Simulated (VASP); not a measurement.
BaS$_{2}$ (space group C2/c): computed properties

All values below come from r2SCAN meta-GGA, VASP's PBE PAW potentials (set 64) (plane waves; VASP).

For BaS$_{2}$, the space group is C2/c (15), the cell is a = 9.365 Å, b = 4.810 Å, c = 9.104 Å, α = γ = 90.00°, β = 117.95° and the volume per atom is 30.19 Å³/atom. The band gap (over mesh and band path) is 1.97 eV and the smallest direct gap (over mesh and band path) is 2.01 eV. The band-edge character is indirect, L2 to Y2. The density comes out as 3.69 g/cm³.

BaS2 is taken in the monoclinic space group C2/c (No. 15), Pearson symbol mS12. Conventional cell: a = 9.365 Å, b = 4.810 Å, c = 9.104 Å, α = γ = 90.00°, β = 117.95°. Ba on 4e has 8 S at 3.183–3.276 Å. S on 8f sees 1 S at 2.110 Å and 4 Ba at 3.183–3.276 Å. (Neighbours: up to the widest gap in distance over summed covalent radii, below 1.35, at either atom; cation-cation and far metal-metal contacts left out.)
(The calculation used a cell of 6 atoms; values per cell refer to that cell.)

Unless said otherwise, spin-orbit coupling is left out, though it shifts the bands of the heavy elements here.

The structure comes from a computed database's BaS2 entry (C2/c); how it stands against other phases isn't given here. It was relaxed first. Symmetry was kept, so distortions that lower it aren't found.
